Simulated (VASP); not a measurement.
These are optB88-vdW, VASP's PBE PAW potentials (set 64) (plane waves; VASP 6.6.1) values and carry that method's errors.

VASP input:

KPOINTS:
```
k-points along high-symmetry lines
15
Line-mode
Reciprocal
  0.000000   0.000000   0.000000 ! GAMMA
  0.500000   0.000000   0.500000 ! X

  0.500000   0.000000   0.500000 ! X
  0.625000   0.250000   0.625000 ! U

  0.375000   0.375000   0.750000 ! K
  0.000000   0.000000   0.000000 ! GAMMA

  0.000000   0.000000   0.000000 ! GAMMA
  0.500000   0.500000   0.500000 ! L

  0.500000   0.500000   0.500000 ! L
  0.500000   0.250000   0.750000 ! W

  0.500000   0.250000   0.750000 ! W
  0.500000   0.000000   0.500000 ! X
```

INCAR:
```
SYSTEM = Yb
PREC = Accurate; ENCUT = 520; LREAL = F
LASPH = T; ICHARG = 11
EDIFF = 1E-7; NELM = 100; ALGO = Normal
LMAXMIX = 6
ISMEAR = 0; SIGMA = 0.05
GGA = BO; LUSE_VDW = T; AGGAC = 0.0
PARAM1 = 0.1833333333; PARAM2 = 0.22
LWAVE = F; LCHARG = F; LORBIT = 11
```

### POSCAR
```
Yb
1
    0.0000000000     2.6549223207     2.6549223207
    2.6549223207     0.0000000000     2.6549223207
    2.6549223207     2.6549223207     0.0000000000
Yb
1
Direct
  0.0000000000   0.0000000000   0.0000000000
```

POTCAR, in this order: Yb_2 (PBE.64 set). Program: vasp_std. Read from the step before: CHGCAR.

What VASP printed:

OSZICAR:
```
       N       E                     dE             d eps       ncg     rms          rms(c)
DAV:   1     0.540702851367E+01    0.54070E+01   -0.44694E+03  1480   0.869E+02
DAV:   2     0.713530874738E+00   -0.46935E+01   -0.46143E+01  1768   0.513E+01
DAV:   3     0.679194159128E+00   -0.34337E-01   -0.33703E-01  2008   0.470E+00
DAV:   4     0.679104800039E+00   -0.89359E-04   -0.89335E-04  2064   0.187E-01
DAV:   5     0.679104678833E+00   -0.12121E-06   -0.12117E-06  1944   0.445E-03
DAV:   6     0.679104678739E+00   -0.94246E-10   -0.63549E-10  2048   0.147E-04
   1 F= 0.67910468E+00 E0= 0.67996790E+00  d E =-.172645E-02
```

### OUTCAR
```
 val. band max:        1.5976886399   @ k =   0.3482   0.3482   0.6964

 cond. band min:       1.6261218545   @ k =   0.5000   0.3393   0.6607



 k-point     1 :       0.0000    0.0000    0.0000
  band No.  band energies     occupation
      1     -21.5045      2.00000
      2     -21.5045      2.00000
      3     -21.5045      2.00000
      4      -3.4925      2.00000
      5       4.5775      0.00000
      6       4.5775      0.00000
      7       4.5775      0.00000
      8       6.6691      0.00000

 k-point     2 :       0.0357    0.0000    0.0357
  band No.  band energies     occupation
      1     -21.5087      2.00000
      2     -21.5060      2.00000
      3     -21.5060      2.00000
      4      -3.4534      2.00000
      5       4.5166      0.00000
      6       4.5971      0.00000
      7       4.5971      0.00000
      8       6.5927      0.00000

 k-point     3 :       0.0714    0.0000    0.0714
  band No.  band energies     occupation
      1     -21.5211      2.00000
      2     -21.5104      2.00000
      3     -21.5104      2.00000
      4      -3.3371      2.00000
      5       4.3467      0.00000
      6       4.6562      0.00000
      7       4.6562      0.00000
      8       6.3720      0.00000

 k-point     4 :       0.1071    0.0000    0.1071
  band No.  band energies     occupation
      1     -21.5409      2.00000
      2     -21.5176      2.00000
      3     -21.5176      2.00000
      4      -3.1459      2.00000
      5       4.0983      0.00000
      6       4.7553      0.00000
      7       4.7553      0.00000
      8       6.0325      0.00000

 k-point     5 :       0.1429    0.0000    0.1429
  band No.  band energies     occupation
      1     -21.5668      2.00000
      2     -21.5271      2.00000
      3     -21.5271      2.00000
      4      -2.8839      2.00000
      5       3.8051      0.00000
      6       4.8953      0.00000
      7       4.8953      0.00000
      8       5.6113      0.00000
...
```

Yb is a metal: the band edges printed above come from the k-points of this path alone, and their small difference is no band gap. The filled 4f shell is frozen in the core of the potential, so the 4f levels are missing from the bands. Spin–orbit coupling, which would split the 5p levels near -21.5 eV, is left out. The density is held fixed in this step, so its total energy and stress have no physical meaning.

The compound is Yb in the fcc structure. It was relaxed first, which changed the volume by -9 %.
